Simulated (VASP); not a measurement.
```
CELL_PARAMETERS angstrom
      2.72747     0.00000     0.00000
      0.00000     2.79409     0.00000
      0.00000     0.00000     3.67695
ATOMIC_POSITIONS crystal
  Fe 0.00000 0.00000 0.00000
  Pt 0.52826 0.50000 0.50000
```
Starting moments (μB, in the order of the record's atoms Fe Pt): 3.0 0.0.

The base run (VASP): PBE GGA, plane waves, VASP's PBE PAW potentials (set 64). Run with 400 eV cut-off, 12×12×9 Γ-centred mesh, first-order Methfessel-Paxton smearing of 0.10 eV, potentials Fe Pt.

One setting is varied; ΔE counts from the base run. The base run took about 70 core-seconds. The timings are rough (shared machines, no repeats); factors under 2 mean little.

Pressures at a finite cut-off, here 400 eV, hold a Pulay part, which wasn't tested here.

```json
[
 {"setting": "base run", "cost over the base run": "reference", "electronic steps": "15", "ΔE (meV/atom)": "0.0", "pressure (GPa)": "0.20"},
 {"setting": "ISYM = 1", "cost over the base run": "within a factor of 2", "electronic steps": "15", "ΔE (meV/atom)": "0.0", "pressure (GPa)": "0.20"},
 {"setting": "SYMPREC = 1E-3", "cost over the base run": "within a factor of 2", "electronic steps": "15", "ΔE (meV/atom)": "0.0", "pressure (GPa)": "0.20"},
 {"setting": "ISYM = 0", "cost over the base run": "about 3 times", "electronic steps": "15", "ΔE (meV/atom)": "0.0", "pressure (GPa)": "0.20"},
 {"setting": "ISYM = -1", "cost over the base run": "___", "electronic steps": "15", "ΔE (meV/atom)": "0.0", "pressure (GPa)": "0.20"}
]
```

Question: Fill in the missing entries.

Answer: 
- ISYM = -1, cost over the base run: about 5 times

Left out are runs that failed, have no time on record or changed the cell.

The compound is FePt in the L1_0 structure. The cell was not relaxed at this level, it is distorted from the ideal structure.
